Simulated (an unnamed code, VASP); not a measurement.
# Cross-check of GaN between VASP and the unnamed code

One calculation is typed for both programs; each brings its own data sets. How far apart do they land? The structure shown is the end of the unnamed-code relaxation below.

Method: plane waves, with VASP 6.6.1 beside it; PBEsol, in the unnamed code.

**1. The structure**

It takes space group P6_3mc (No. 186, hexagonal). The conventional cell has a = 3.206 Å, b = 3.206 Å, c = 5.224 Å, α = 90.00°, β = 90.00°, γ = 120.00°. Ga has 4 N at 1.96 to 1.97 Å nearest. Nearest to N lie 4 Ga at 1.96 to 1.97 Å. Farther neighbours and most contacts between anions are not listed.

As a file:

```cif
data_structure
_symmetry_space_group_name_H-M 'P6_3mc'
_symmetry_Int_Tables_number 186
_cell_length_a 3.2065
_cell_length_b 3.2065
_cell_length_c 5.2241
_cell_angle_alpha 90.000
_cell_angle_beta 90.000
_cell_angle_gamma 120.000
_cell_volume 46.52
loop_
_atom_site_label
_atom_site_type_symbol
_atom_site_symmetry_multiplicity
_atom_site_Wyckoff_symbol
_atom_site_fract_x
_atom_site_fract_y
_atom_site_fract_z
_atom_site_occupancy
Ga1 Ga 2 b 0.33333 0.66667 0.00029 1
N1 N 2 b 0.66667 0.33333 0.12362 1
```

**2. The unnamed code: relaxation, PBEsol**

The unnamed code runs on its PAW soft_1 files.

This run makes the geometry at which the two programs are then compared.

Contents of input.yaml:

```yaml
crystal:
  lattice:
    - [3.1826592738, 0.0, 0.0]
    - [-1.5913296369, 2.7562637827, 0.0]
    - [0.0, 0.0, 5.1856051576]
  atoms:
    - { symbol: Ga, position: [0.3333333333, 0.6666666667, 0.0002586496] }
    - { symbol: Ga, position: [0.6666666667, 0.3333333333, 0.5002586496] }
    - { symbol: "N", position: [0.6666666667, 0.3333333333, 0.1236485604] }
    - { symbol: "N", position: [0.3333333333, 0.6666666667, 0.6236485604] }
kpoints:
  mp_grid: { grid: [10, 10, 6] }
scf:
  occupations: { method: fermi_dirac, width: 0.02 }
hamiltonian:
  xc: pbesol
  pseudopotentials: { kind: paw, paw: { folder: soft_1 }, xc_functional: pbe }
basis:
  ecutwfc: 600
output:
  forces: true
  stress: true
relax:
  f_tol: 0.005
  max_steps: 70
  cell: { stress_tol: 0.02, p_target: -4 }
```

On the command line:

```bash
dft run input.yaml --threads 4 --pin off --max-ram 10240MiB --backend cpu --events-out ev --progress --plain --runs-dir out
```

Numbers of over 12 decimals in the logs are rounded to 6 here.

What it wrote:

```text
Engine: dft, x86_64-unknown-linux-gnu
Pseudopotentials: kind: paw
Pseudopotential: Ga, paw, valence charge 13, recommended cutoff 420 eV (normal), soft_1/Ga.paw
Pseudopotential: N, paw, valence charge 5, recommended cutoff 420 eV (normal), soft_1/N.paw
Functional definition: PBEsol
  exchange = pbesol_x
  correlation = pbesol_c
Crystal: 4 atoms, lattice volume = 45.489 Å³
Basis set: ecut = 600 eV, 1521 PW (Γ), exchange–correlation on 54×54×90 points (8 copies of the dense FFT grid, shifted against one another)
Bands: 22, of which v1, the nominal top of the filled ones, is band 18 counted from 1 (17 counted from 0)
Symmetry: 12 space group operations
Space group: P63mc (ITA 186), of the structure as read, at distance tolerance 3.6e-5 Å
k-points: 56 of 600 (time reversal used)
Non-local potential: Ga, projectors of the file, l = 0: 2, l = 1: 2, l = 2: 3, l = 3: 1
Non-local potential: N, projectors of the file, l = 0: 2, l = 1: 2, l = 2: 1
PAW form: soft (Blöchl's): semilocal exchange-correlation on the pseudo side does not see the compensation charge
PAW frozen core: Ga, regenerated for the run's functional, and the local potential with it (the file was generated under x = pbe(κ = 0.804, μ = 0.219515), c = pbe(β = 0.066725))
PAW frozen core: N, regenerated for the run's functional, and the local potential with it (the file was generated under x = pbe(κ = 0.804, μ = 0.219515), c = pbe(β = 0.066725))
PAW one-centre angular grid: Ga, 590 points (default); XC on 64 Gauss nodes
PAW one-centre angular grid: N, 110 points (default); XC on 64 Gauss nodes
Initial density: superposition of atomic densities (chi_scale 0.1, normalization cell, long waves kept (reshape's long-wave potential 0.00 eV rms))
Initial wavefunctions: pseudopotential atomic-orbital guess
Functional: x = pbesol(κ = 0.804, μ = 0.123457), c = pbesol(β = 0.046)
SCF iter   1: F=—  HF=-8246.870159 eV  |F-HF|=—  |Δ(HF+E_count)|=         —  Δρ=1.05e-1  dr2=4.21e0  ethr=3.10e-3  ⟨swp⟩=4.7  Hψ=5020  notcnv=0
preconditioner: auto → Resta (q_TF=auto, 2.624 Å⁻¹)  ε∞=4.9  [insulator: Δε(μ)=2.663 eV  Ē_g=16.826 eV  σ=0.020 eV  W_gap=1.00  n_scr=22 (ndim 8)  ℏωp=33.0 eV  f_vac=0.000  D(μ)=0.00/eV (n_scr^D=0)  ε∞_Penn≈4.9]
SCF iter   2: F=—  HF=-8245.833436 eV  |F-HF|=—  |Δ(HF+E_count)|=    1.04e0  Δρ=4.60e-2  dr2=5.07e-1  ethr=3.10e-3  ⟨swp⟩=2.1  Hψ=2477  notcnv=0
SCF iter   3: F=—  HF=-8245.730647 eV  |F-HF|=—  |Δ(HF+E_count)|=   1.03e-1  Δρ=1.67e-2  dr2=9.39e-2  ethr=1.41e-3  ⟨swp⟩=2.0  Hψ=1464  notcnv=0
SCF iter   4: F=—  HF=-8245.709235 eV  |F-HF|=—  |Δ(HF+E_count)|=   2.14e-2  Δρ=2.84e-3  dr2=4.53e-3  ethr=2.61e-4  ⟨swp⟩=3.0  Hψ=2448  notcnv=0
SCF iter   5: F=—  HF=-8245.708353 eV  |F-HF|=—  |Δ(HF+E_count)|=   8.82e-4  Δρ=2.65e-3  dr2=1.77e-3  ethr=1.26e-5  ⟨swp⟩=2.0  Hψ=2456  notcnv=0
SCF iter   6: F=—  HF=-8245.708879 eV  |F-HF|=—  |Δ(HF+E_count)|=   5.26e-4  Δρ=9.40e-4  dr2=2.80e-4  ethr=4.92e-6  ⟨swp⟩=2.9  Hψ=2217  notcnv=0
SCF iter   7: F=—  HF=-8245.708980 eV  |F-HF|=—  |Δ(HF+E_count)|=   1.01e-4  Δρ=2.04e-4  dr2=1.72e-5  ethr=7.78e-7  ⟨swp⟩=2.2  Hψ=2112  notcnv=0
SCF iter   8: F=—  HF=-8245.708986 eV  |F-HF|=—  |Δ(HF+E_count)|=   5.83e-6  Δρ=2.53e-5  dr2=2.22e-7  ethr=4.78e-8  ⟨swp⟩=2.0  Hψ=2237  notcnv=0
SCF iter   9: F=-8245.708986 eV  HF=-8245.708986 eV  |F-HF|=1.60e-9  |Δ(HF+E_count)|=   2.20e-7  Δρ=2.70e-6  dr2=2.78e-9  ethr=2.78e-10  ⟨swp⟩=4.0  Hψ=4480  notcnv=0
SCF 1 converged in 9 iterations: F = -8245.708986 eV  dr2 = 2.78e-9
  greatest PAW one-centre occupation: 0.995 electrons in one spin orbital (limit 2), on the Ga atom at site 0 (counted from 0), in its partial waves of l = 2
relax step   1: F+E_penalty+E_count = -8245.70898648 eV  Δ(F+E_penalty+E_count) = +0.000e0 eV  max|allowed force component| = 5.065e-5 eV/Å  Δτ_max = 0.0000 Å  P = -0.001 GPa  Ω = 45.489 Å³  (9 SCF iters, dr2 threshold 1.00e-7 eV, accepted)
[...]
relax step   2: F+E_penalty+E_count = -8245.70478665 eV  Δ(F+E_penalty+E_count) = +4.200e-3 eV  max|allowed force component| = 1.995e-3 eV/Å  Δτ_max = 0.0001 Å  P = -2.297 GPa  Ω = 46.063 Å³  energy of the carried Pulay correction = -3.956e-5 eV  (6 SCF iters, dr2 threshold 4.00e-7 eV, accepted)
[...]
relax step   3: F+E_penalty+E_count = -8245.69627464 eV  Δ(F+E_penalty+E_count) = +8.512e-3 eV  max|allowed force component| = 1.991e-3 eV/Å  Δτ_max = 0.0002 Å  P = -3.936 GPa  Ω = 46.498 Å³  energy of the carried Pulay correction = -6.923e-5 eV  (5 SCF iters, dr2 threshold 4.00e-7 eV, accepted)
[...]
relax step   4: F+E_penalty+E_count = -8245.69584925 eV  Δ(F+E_penalty+E_count) = +4.254e-4 eV  max|allowed force component| = 1.066e-3 eV/Å  Δτ_max = 0.0000 Å  P = -3.999 GPa  Ω = 46.515 Å³  energy of the carried Pulay correction = -7.040e-5 eV  (4 SCF iters, dr2 threshold 1.98e-8 eV, accepted)
[...]
relax step   5: F+E_penalty+E_count = -8245.69592069 eV  Δ(F+E_penalty+E_count) = -7.144e-5 eV  max|allowed force component| = 1.071e-3 eV/Å  Δτ_max = 0.0000 Å  P = -4.000 GPa  Ω = 46.515 Å³  stress off target by 2.96e-3 GPa  SCF on the basis re-selected at this cell (its energy is not comparable with the rows above)  (6 SCF iters)
basis re-selected at this cell: Δ(F+E_penalty+E_count) = -7.144e-5 eV, ΔP = -0.000 GPa vs the last step (what re-selecting the basis moved, of the pressure what is left beyond the Pulay correction that the steps carried, after the strain that the cell walked since its last selection, with what the two solves' SCF thresholds leave and, on support functions, any second-order correction that the steps lacked; it is no m [...]
SCF converged after 6 iterations
Free energy (F): -8245.695921 eV
Harris-Foulkes:  -8245.695921 eV  (|F-HF|=1.82e-11)
Internal energy: -8245.695921 eV  (E = F + TS)
E sigma→0 (E₀):  -8245.695921 eV
Fermi energy:    10.146669 eV
--- Per-component energies (eV) ---
  E_band       = -24.314335
  E_kinetic    = 478.945705
  E_local      = -2861.357739  (includes V_loc(G=0)·N_el)
  E_nonlocal   = -107.025772
  E_hartree    = 1799.173142
  E_xc         = -241.937516
  E_vxc        = -260.424424  (∫ρ·V_xc dr)
  E_paw        = -4160.746362  (= ΣΔE_a)
  E_vpaw       = -872.798392  (= ΣTr[D̂ρ^β])
  E_aug_tail   = 0.000009  (compensation charges beyond the density's cutoff)
  E_ewald      = -3154.529544
  E_core_change = 1.782156  (= ΣΔE_core)
  E_smearing   = -0.000000  (= −TS)
  E_closure    = 0.000000  (closes the sum)
  Σ components = -8245.695921   (vs F -8245.695921, Δ=0.00e0)
--- Forces (eV/Å), atoms counted from 1 ---
  atom   1  Ga    -0.00000000     0.00000000     0.00107113
  atom   2  Ga    -0.00000000    -0.00000000     0.00107113
  atom   3  N     -0.00000000     0.00000000    -0.00107104
  atom   4  N      0.00000000    -0.00000000    -0.00107104
  max |Σ_I F_I| component: 1.61e-7 eV/Å
--- Stress (GPa, compression-positive) ---
       -4.000935       0.000000       0.000000
       -0.000000      -4.000935       0.000000
        0.000000       0.000000      -3.997041
  P = ⅓ Tr σ = -3.9996 GPa (-39.996 kbar)
--- Relaxed structure (4 steps of the walk, 4 accepted, 1 SCFs on fresh bases) ---
  F+E_penalty+E_count = -8245.69592069 eV   max|allowed force component| = 1.071e-3 eV/Å   (the final SCF, on the basis selected at the relaxed cell)
  cell:  # Å, volume = 46.5153 Å³
    - [3.206455, -4.40314063005598e-19, -8.779529718352923e-19]
    - [-1.603228, 2.776872, 4.389764859176452e-19]
    - [-1.430475921930625e-18, 0, 5.224141]
  atoms:
    - { symbol: Ga, position: [0.333333, 0.666667, 0.000289494] }
    - { symbol: Ga, position: [0.666667, 0.333333, 0.500289] }
    - { symbol: N, position: [0.666667, 0.333333, 0.123618] }
    - { symbol: N, position: [0.333333, 0.666667, 0.623618] }
```

Together with a second run for the bands (not shown), it took 9.8 s on 4 threads of Intel Xeon Platinum 8559C (Emerald Rapids), shared host.

**3. VASP: single point, PBEsol, pair 1**

The same cell, functional, mesh and smearing now go to VASP, with its own data sets.

Lines of VASP's logs that name or quote its potential files are left out.

Contents of INCAR:

```
SYSTEM = GaN
PREC = Accurate
ENCUT = 600
EDIFF = 1E-06
NELM = 120
ISMEAR = -1
SIGMA = 0.02
LREAL = .FALSE.
ALGO = Normal
GGA = PS
NBANDS = 24
LORBIT = 11
LWAVE = .FALSE.
LCHARG = .FALSE.
ISIF = 2
LASPH = .TRUE.
GGA_COMPAT = .FALSE.
EFERMI = MIDGAP
KPAR = 2
```

Contents of POSCAR:

```
GaN
1.0
    3.2064552528      0.0000000000      0.0000000000
   -1.6032276264      2.7768717050      0.0000000000
    0.0000000000      0.0000000000      5.2241411232
Ga N
2 2
Direct
    0.3333333333      0.6666666667      0.0002894938
    0.6666666667      0.3333333333      0.5002894938
    0.6666666667      0.3333333333      0.1236177162
    0.3333333333      0.6666666667      0.6236177162
```

Contents of KPOINTS:

```
Automatic mesh
0
Gamma
10 10 6
0 0 0
```

Potentials, in the order of the species: Ga_d and N (PBE family, release 64).

On the command line:

```bash
mpirun -np 2 vasp_std
```

What it wrote:

```text
[banner, memory and clock lines left out]
running    2 mpi-ranks, on    1 nodes
 distrk:  each k-point on    1 cores,    2 groups
 distr:  one band on    1 cores,    1 groups

 POSCAR found type information on POSCAR GaN
 POSCAR found :  2 types and       4 ions
|                                                                             |
|               ----> ADVICE to this user running VASP <----                  |
|                                                                             |
|     You enforced a specific xc type in the INCAR file but a different       |
|     [... a line on the potential file left out ...]
|     I HOPE YOU KNOW WHAT YOU ARE DOING!                                     |
|                                                                             |

 LDA part: xc-table for (Slater+PW92), standard interpolation
 POSCAR, INCAR and KPOINTS ok, starting setup
 FFT: planning ... GRIDC
 FFT: planning ... GRID_SOFT
 FFT: planning ... GRID
 WAVECAR not read
 entering main loop
       N       E                     dE             d eps       ncg     rms          rms(c)
DAV:   1     0.286299027092E+03    0.28630E+03   -0.19925E+04  2896   0.303E+03
DAV:   2     0.552546028438E+01   -0.28077E+03   -0.26776E+03  3008   0.547E+02
DAV:   3    -0.286704447299E+02   -0.34196E+02   -0.33901E+02  3208   0.152E+02
DAV:   4    -0.298072446165E+02   -0.11368E+01   -0.11347E+01  3488   0.309E+01
DAV:   5    -0.298265625208E+02   -0.19318E-01   -0.19311E-01  3200   0.356E+00    0.101E+01
DAV:   6    -0.262331136639E+02    0.35934E+01   -0.10994E+01  4648   0.523E+01    0.301E+00
DAV:   7    -0.263018568287E+02   -0.68743E-01   -0.13960E+00  2888   0.965E+00    0.259E+00
DAV:   8    -0.262813731759E+02    0.20484E-01   -0.24639E-01  4568   0.644E+00    0.104E+00
DAV:   9    -0.262576342124E+02    0.23739E-01   -0.90619E-02  4512   0.488E+00    0.326E-01
DAV:  10    -0.262584413147E+02   -0.80710E-03   -0.52866E-03  3016   0.681E-01    0.883E-02
DAV:  11    -0.262582637237E+02    0.17759E-03   -0.13129E-03  4136   0.647E-01    0.404E-02
DAV:  12    -0.262582769924E+02   -0.13269E-04   -0.14281E-04  2848   0.887E-02    0.457E-02
DAV:  13    -0.262582820454E+02   -0.50530E-05   -0.46277E-06  3648   0.220E-02    0.564E-02
DAV:  14    -0.262582767744E+02    0.52710E-05   -0.14311E-04  4224   0.123E-01    0.392E-02
DAV:  15    -0.262582752699E+02    0.15045E-05   -0.13829E-05  2912   0.304E-02    0.400E-02
DAV:  16    -0.262582727340E+02    0.25359E-05   -0.19917E-06  2304   0.141E-02    0.309E-02
DAV:  17    -0.262582709217E+02    0.18123E-05   -0.23197E-06  2384   0.115E-02    0.195E-02
DAV:  18    -0.262582700624E+02    0.85929E-06   -0.18060E-06  1936   0.121E-02
   1 F= -.26258270E+02 E0= -.26258270E+02  d E =-.321045E-21
```

Parts of OUTCAR (step 3):

```text
ion  position               nearest neighbor table
   1  0.333  0.667  0.000-   3 1.96   3 1.96   3 1.96   4 1.97
   2  0.667  0.333  0.500-   4 1.96   4 1.96   4 1.96   3 1.97
   3  0.667  0.333  0.124-   1 1.96   1 1.96   1 1.96   2 1.97
   4  0.333  0.667  0.624-   2 1.96   2 1.96   2 1.96   1 1.97

  LATTYP: Found a hexagonal cell.
 ALAT       =     3.2064552528
 C/A-ratio  =     1.6292574545

 Subroutine GETGRP returns: Found 12 space group operations
 (whereof  6 operations were pure point group operations)

The static configuration has the point symmetry C_3v.
 The point group associated with its full space group is C_6v.

 Found     56 irreducible k-points:

   k-points           NKPTS =     56   k-points in BZ     NKDIM =     56   number of bands    NBANDS=     24

   dimension x,y,z NGX =    28 NGY =   28 NGZ =   42
   dimension x,y,z NGXF=    56 NGYF=   56 NGZF=   84

   ENCUT  =  600.0 eV  44.10 Ry    6.64 a.u.   6.40  6.40 10.43*2*pi/ulx,y,z

   NELECT =      36.0000    total number of electrons

 k-points in reciprocal lattice and weights: Automatic mesh
   0.00000000  0.00000000  0.00000000       0.002
   0.10000000 -0.00000000  0.00000000       0.010
   0.20000000 -0.00000000  0.00000000       0.010
   0.30000000 -0.00000000  0.00000000       0.010
   0.40000000 -0.00000000  0.00000000       0.010
   0.50000000 -0.00000000  0.00000000       0.005
   0.10000000  0.10000000  0.00000000       0.010
   0.20000000  0.10000000  0.00000000       0.020
   0.30000000  0.10000000  0.00000000       0.020
[...]
0.40000000  0.20000000  0.50000000       0.010
   0.30000000  0.30000000  0.50000000       0.010

 average (electrostatic) potential at core
       1 -63.5106       2 -63.5106       3 -62.3377       4 -62.3377

 E-fermi :   5.8659

 k-point     1 :       0.0000    0.0000    0.0000
  band No.  band energies     occupation
    ...
     14       3.9719      2.00000
     15       3.9719      2.00000
     16       4.9526      2.00000
     17       4.9929      2.00000
     18       4.9929      2.00000
     19       6.7389      0.00000
     20       9.0597      0.00000
     21      13.9812      0.00000
     22      14.6864      0.00000
     23      14.6864      0.00000
    ...

 k-point     2 :       0.1000   -0.0000    0.0000
  band No.  band energies     occupation
    ...
     14       3.2507      2.00000
     15       3.7686      2.00000
     16       4.1390      2.00000
     17       4.8554      2.00000
     18       4.9043      2.00000
     19       7.5195      0.00000
     20       9.6646      0.00000
     21      13.6812      0.00000
     22      14.0658      0.00000
     23      14.9382      0.00000
    ...

 k-point     3 :       0.2000   -0.0000    0.0000
  band No.  band energies     occupation
    ...
     14       1.7694      2.00000
     15       2.7920      2.00000
     16       3.2962      2.00000
     17       4.5396      2.00000
     18       4.6567      2.00000
     19       8.6332      0.00000
     20      10.5968      0.00000
     21      12.6190      0.00000
     22      13.5460      0.00000
     23      15.0107      0.00000
    ...

  Total       -1.2684096     -1.2684096     -1.2563769      0.0000000     -0.0000000      0.0000000
  in kB      -43.6892096    -43.6892096    -43.2747569      0.0000000     -0.0000000      0.0000000
  external PRESSURE =     -43.5510587 kB  Pullay stress =       0.0000000 kB

  energy-cutoff  :      600.00
  volume of cell :       46.52
      direct lattice vectors                 reciprocal lattice vectors
     3.206455253  0.000000000  0.000000000     0.311870873  0.180058733  0.000000000
    -1.603227626  2.776871705  0.000000000     0.000000000  0.360117465  0.000000000
     0.000000000  0.000000000  5.224141123     0.000000000  0.000000000  0.191419025

 POSITION                                       TOTAL-FORCE (eV/Angst)
 -----------------------------------------------------------------------------------
     -0.00000      1.85125      0.00151        -0.000000     -0.000000      0.001551
      1.60323      0.92562      2.61358         0.000000      0.000000      0.001551
      1.60323      0.92562      0.64580         0.000000      0.000000     -0.001551
     -0.00000      1.85125      3.25787        -0.000000      0.000000     -0.001551
 -----------------------------------------------------------------------------------
    total drift:                               -0.000000     -0.000000      0.000232

  FREE ENERGIE OF THE ION-ELECTRON SYSTEM (eV)
  ---------------------------------------------------
  free  energy   TOTEN  =       -26.2582700624 eV

  energy  without entropy=      -26.2582700624  energy(sigma->0) =      -26.25827006

 total charge
# of ion       s       p       d       tot
------------------------------------------
    1        0.786   0.881  10.170  11.837
    2        0.786   0.881  10.170  11.837
    3        1.215   2.484   0.000   3.699
    4        1.215   2.484   0.000   3.699
--------------------------------------------------
tot          4.003   6.731  20.339  31.073

[... 3 further parts left out ...]
```

The run ends at a pressure of -4.36 GPa, with forces up to 0.0016 eV/Å.

**4. Side by side**

Known differences besides the potentials themselves: the unnamed code makes its cores anew for this functional, VASP keeps those of its PBE data sets; the unnamed code's pressure holds a Pulay correction, VASP's none. Total energies have different zeros and are not compared.

Compared:

| quantity | unnamed code | VASP | difference |
| --- | --- | --- | --- |
| pressure (GPa) | -4.00 | -4.36 | +0.36 |
| gap on the k mesh (eV) | 1.732 | 1.746 | -0.014 |

A gap on the mesh is an upper bound, since the band edges may lie between its points.

**5. The unnamed code: relaxation, PBEsol**

This run makes the geometry at which the two programs are then compared. The cell compared in this pair holds 44.36 Å³, against 46.52 Å³ for the pair before.

The structure compared here is the end of the unnamed-code relaxation.

Changes to input.yaml since step 2:

```diff
@@ -25,2 +25,2 @@
   max_steps: 70
-  cell: { stress_tol: 0.02, p_target: -4 }
+  cell: { stress_tol: 0.02, p_target: 5 }
```

On the command line:

```bash
dft run input.yaml --threads 4 --pin off --max-ram 10240MiB --backend cpu --events-out ev --progress --plain --runs-dir out
```

What it wrote:

```text
[...]
Crystal: 4 atoms, lattice volume = 45.489 Å³
Basis set: ecut = 600 eV, 1521 PW (Γ), exchange–correlation on 54×54×90 points (8 copies of the dense FFT grid, shifted against one another)
Bands: 22, of which v1, the nominal top of the filled ones, is band 18 counted from 1 (17 counted from 0)
Symmetry: 12 space group operations
[...]
k-points: 56 of 600 (time reversal used)
[...]
cell:  # Å, volume = 44.3600 Å³
    - [3.156009, 4.93131994801833e-19, 9.812826879032015e-19]
    - [-1.578004, 2.733184, -4.906413439516007e-19]
    - [1.5988342231117062e-18, 0, 5.142621]
  atoms:
    - { symbol: Ga, position: [0.333333, 0.666667, 0.000211714] }
    - { symbol: Ga, position: [0.666667, 0.333333, 0.500212] }
    - { symbol: N, position: [0.666667, 0.333333, 0.123695] }
    - { symbol: N, position: [0.333333, 0.666667, 0.623695] }
[key lines of the parts left out:]
SCF converged after 5 iterations
Free energy (F): -8245.691757 eV
Fermi energy:    11.028340 eV
P = ⅓ Tr σ = 5.0010 GPa (50.010 kbar)
```

Together with a second run for the bands (not shown), it took 12 s on 4 threads of Intel Xeon Platinum 8559C (Emerald Rapids), shared host.

(Part 1 of 2 ends here.)

[Lines on the potential files, build, host, timing and source positions are cut from VASP's logs without a mark.]

[Logs are printed without paths, hosts, clocks, repeated set-up lines and the standing remarks that a program may print on its own settings, such as how far it seeks lower states.]

[Hosts, paths, dates, database ids (printed as entryN), source tags and the programs' standing remarks are cut or masked in the printed files.]

[VASP runs that did not converge can be left out without a line of their own.]
